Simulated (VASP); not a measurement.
```
CELL_PARAMETERS angstrom
      0.00000     3.03117     3.03117
      3.03117     0.00000     3.03117
      3.03117     3.03117     0.00000
ATOMIC_POSITIONS crystal
  Sr 0.00000 0.00000 0.00000
  S  0.50000 0.50000 0.50000
```

The numbers are results of PBE GGA, VASP's PBE PAW potentials (set 64) (plane waves; VASP), not measurements. Numerical set-up: 480 eV cut-off, 8×8×8 Γ-centred mesh, Gaussian smearing of 0.050 eV, potentials Sr_sv S.

Stress in GPa, positive for a compressed cell; the cube axes lie along x, y and z, and the ions stay on their sites.

| strain | σxx | σyy | σzz |
|---|---|---|---|
| none | -0.01 | -0.01 | -0.01 |
| εxx = +1.5 % | -1.48 | -0.28 | -0.28 |
| εyy = -1.5 % | 0.28 | 1.78 | 0.28 |
| εxx = -1.5 %, εyy = -1.5 %, εzz = -1.5 % | 2.43 | 2.43 | 2.43 |
| εyy = -2.0 %, εzz = -2.0 % | 0.77 | 2.91 | 2.91 |

Question: Fit C11 and C12 to these rows, and predict the stress for εyy = -4.0 %, εzz = -4.0 %.

Answer: Least squares on Δσ_i = −C11 ε_i − C12 (ε_j + ε_k) over all components shown gives C11 = 119 GPa and C12 = 21 GPa, and so σxx, σyy, σzz = 1.70, 5.62, 5.62 GPa. The run gave 1.59, 6.68, 6.68 GPa; the difference holds the non-linear terms and numerical noise.

Left out are shears, moved atoms, failed runs and, from the fit, strains over 2.5 %.

The compound is SrS in the rock salt structure.
